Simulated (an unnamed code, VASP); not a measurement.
# Cross-check of TeWSe between VASP and the unnamed code, part 3 of 3

One calculation is typed for both programs; each brings its own data sets. How far apart do they land? The cell is taken from a series of runs on this material, whose earlier steps may have relaxed, scaled, displaced or heated it; both programs get it as it stands.

VASP 6.6.1 and the unnamed code.

So far: VASP: zone-centre phonons, PBEsol, pair 1; the unnamed code: zone-centre phonons, PBEsol, pair 1; Comparison; the unnamed code: zone-centre phonons, PBEsol, pair 2; VASP: zone-centre phonons, PBEsol, pair 2; the unnamed code: zone-centre phonons, PBEsol, pair 3.

## (9) VASP: zone-centre phonons, PBEsol, pair 3

Level of this step: PBEsol, no spin polarisation; plane waves and PAW (W, Se, Te) (VASP).

The same cell, functional and mesh now go to VASP, with its own data sets.

The input, INCAR:

```
SYSTEM = TeWSe
PREC = Accurate
ENCUT = 600
EDIFF = 1E-08
NELM = 120
ISMEAR = 0
SIGMA = 0.01
LREAL = .FALSE.
ALGO = Normal
GGA = PS
NBANDS = 15
LASPH = .TRUE.
LORBIT = 11
LWAVE = .FALSE.
LCHARG = .FALSE.
ISIF = 2
IBRION = 8
GGA_COMPAT = .FALSE.
EFERMI = MIDGAP
NELMDL = -8
KPAR = 2
```

The input, POSCAR:

```
TeWSe
1.0
    3.3475167377      0.0000000000      0.0000000000
   -1.6737583688      2.8990345345      0.0000000000
    0.0000000000      0.0000000000     30.4000000000
W Se Te
1 1 1
Direct
    0.3333333333      0.6666666667      0.3306085823
    0.6666666666      0.3333333334      0.3842792373
    0.6666666666      0.3333333334      0.2686648119
```

The input, KPOINTS:

```
Automatic mesh
0
Gamma
9 9 1
0 0 0
```

PAW data sets: W, Se and Te (PBE family, release 64).

Launch:

```bash
> mpirun -np 2 vasp_std
```

Numbers of over 12 decimals in the logs are rounded to 6 here.

Output:

```text
[... set-up lines as in an earlier step ...]
 entering main loop
       N       E                     dE             d eps       ncg     rms          rms(c)
DAV:   1     0.130673796886E+03    0.13067E+03   -0.58290E+03   360   0.928E+02
DAV:   2    -0.736580660252E+01   -0.13804E+03   -0.12883E+03   607   0.152E+02
DAV:   3    -0.226471956415E+02   -0.15281E+02   -0.15127E+02   514   0.636E+01
DAV:   4    -0.230080849247E+02   -0.36089E+00   -0.35881E+00   466   0.124E+01
[...]
DAV:  27    -0.221041356920E+02   -0.10487E-05   -0.16209E-08   417   0.508E-04    0.357E-04
DAV:  28    -0.221041360481E+02   -0.35607E-06   -0.42711E-09   400   0.300E-04    0.342E-04
DAV:  29    -0.221041360542E+02   -0.61953E-08    0.29776E-10   376   0.121E-04
   1 F= -.22104136E+02 E0= -.22104136E+02  d E =0.000000E+00
 Linear response reoptimize wavefunctions to high precision
DAV:   1    -0.221041361322E+02   -0.77989E-07   -0.62712E-10   344   0.182E-04
DAV:   2    -0.221041361323E+02   -0.70031E-10    0.63648E-10   397   0.918E-05
 Linear response DOF=           6
 Linear response progress:
[...]
RMM:  10    -0.349166923607E-01    0.25947E-07    0.45253E-09  2291   0.154E-05    0.167E-05
RMM:  11    -0.349166694449E-01    0.22916E-07   -0.12216E-08  2222   0.105E-05    0.356E-06
RMM:  12    -0.349166678637E-01    0.15812E-08   -0.60369E-09  2084   0.693E-06    0.177E-06
 first order change of Fermi-energy   0.10911E-04
 force on displaced ion       3 direction 1 :  -7.349   0.001  -0.001
 Linear response progress:
  Degree of freedom:   6/  6
       N       E                     dE             d eps       ncg     rms          rms(c)
RMM:   1    -0.925308389811E-01   -0.92531E-01    0.53615E-02   847   0.112E+00
RMM:   2    -0.917841070921E-01    0.74673E-03   -0.23080E-03   580   0.296E-01    0.226E-01
RMM:   3    -0.916045835696E-01    0.17952E-03   -0.53852E-04   601   0.129E-01    0.194E-01
RMM:   4    -0.915934353341E-01    0.11148E-04   -0.22168E-04   608   0.666E-02    0.815E-02
[...]
RMM:  16    -0.916073622401E-01    0.11532E-07    0.46229E-08   690   0.602E-05    0.836E-06
RMM:  17    -0.916073952606E-01   -0.33021E-07    0.79403E-08   652   0.338E-05    0.797E-06
RMM:  18    -0.916074050914E-01   -0.98308E-08    0.37750E-08   623   0.158E-05    0.383E-06
 first order change of Fermi-energy   0.51061E+00
 force on displaced ion       3 direction 3 :   0.000  -0.000 -14.106
 Linear response finished
```

OUTCAR, selected parts (step 9):

```text
  Total        0.7165951      0.7165951     -0.1158200      0.0000000      0.0000000      0.0000000
  in kB        3.8916583      3.8916583     -0.6289909      0.0000000      0.0000000      0.0000000
  external PRESSURE =       2.3847752 kB  Pullay stress =       0.0000000 kB

 POSITION                                       TOTAL-FORCE (eV/Angst)
 -----------------------------------------------------------------------------------
     -0.00000      1.93269     10.05050         0.000000      0.000000     -0.012831
      1.67376      0.96634     11.68209        -0.000000     -0.000000     -0.024535
      1.67376      0.96634      8.16741         0.000000     -0.000000      0.037366
 -----------------------------------------------------------------------------------
    total drift:                                0.000000     -0.000000     -0.000303

[... 2 further parts left out ...]
```

## (10) Side by side

What differs besides the data sets and the points named for the pairs above, as far as they apply: the data sets hold 46 valence electrons in the unnamed code (on its PAW soft_1 files) and 18 in VASP. Total energies have different zeros and are not compared.

The two programs side by side:

```csv
quantity,unnamed code,VASP,difference
optical mode 1 to 2 (cm⁻¹),140.1,140.1,+0.04 %
optical mode 3 (cm⁻¹),202.8,204.0,-0.59 %
optical mode 4 to 5 (cm⁻¹),227.7,228.0,-0.13 %
optical mode 6 (cm⁻¹),285.7,286.3,-0.22 %
```

Modes are paired by rising frequency, not by their patterns, so a pair may set unlike modes beside each other; they are those without the splitting of longitudinal modes. Where the cell holds vacuum, a pressure given here is an average over it and none of the material.

## (11) Summary of results

| Item | Value |
| --- | --- |
| r.m.s. difference of the optical zone-centre modes, each program's sorted by frequency (zone-centre phonons, PBEsol, pair 1) | 0.58 cm⁻¹ |
| difference in optical mode 3 (zone-centre phonons, PBEsol, pair 1) | -0.6 % |
| r.m.s. difference of the optical zone-centre modes, each program's sorted by frequency (zone-centre phonons, PBEsol, pair 2) | 0.58 cm⁻¹ |
| difference in optical mode 3 (zone-centre phonons, PBEsol, pair 2) | -0.6 % |
| r.m.s. difference of the optical zone-centre modes, each program's sorted by frequency (zone-centre phonons, PBEsol, pair 3) | 0.58 cm⁻¹ |
| difference in optical mode 3 (zone-centre phonons, PBEsol, pair 3) | -0.6 % |

In words: The r.m.s. difference of the optical zone-centre modes, each program's sorted by frequency is 0.58 cm⁻¹ (zone-centre phonons, PBEsol, pair 1). The data sets hold unlike numbers of valence electrons (46 in the unnamed code and 18 in VASP), so part of the differences may come from the potentials. Among the rows given in per cent, the largest difference of the zone-centre phonons, PBEsol, pair 1 pair is in optical mode 3, -0.6 %. Among the rows given in per cent, the largest difference of the zone-centre phonons, PBEsol, pair 2 pair is in optical mode 3, -0.6 %. Among the rows given in per cent, the largest difference of the zone-centre phonons, PBEsol, pair 3 pair is in optical mode 3, -0.6 %. Such differences can come from data sets, numerical settings and the points named under the comparisons, not from the functional's error against experiment.

[Lines on the potential files, build, host, timing and source positions are cut from VASP's logs without a mark.]

[Logs are printed without paths, hosts, clocks, repeated set-up lines and the standing remarks that a program may print on its own settings, such as how far it seeks lower states.]

[Hosts, paths, dates, database ids (printed as entryN), source tags and the programs' standing remarks are cut or masked in the printed files.]

[VASP runs that did not converge can be left out without a line of their own.]
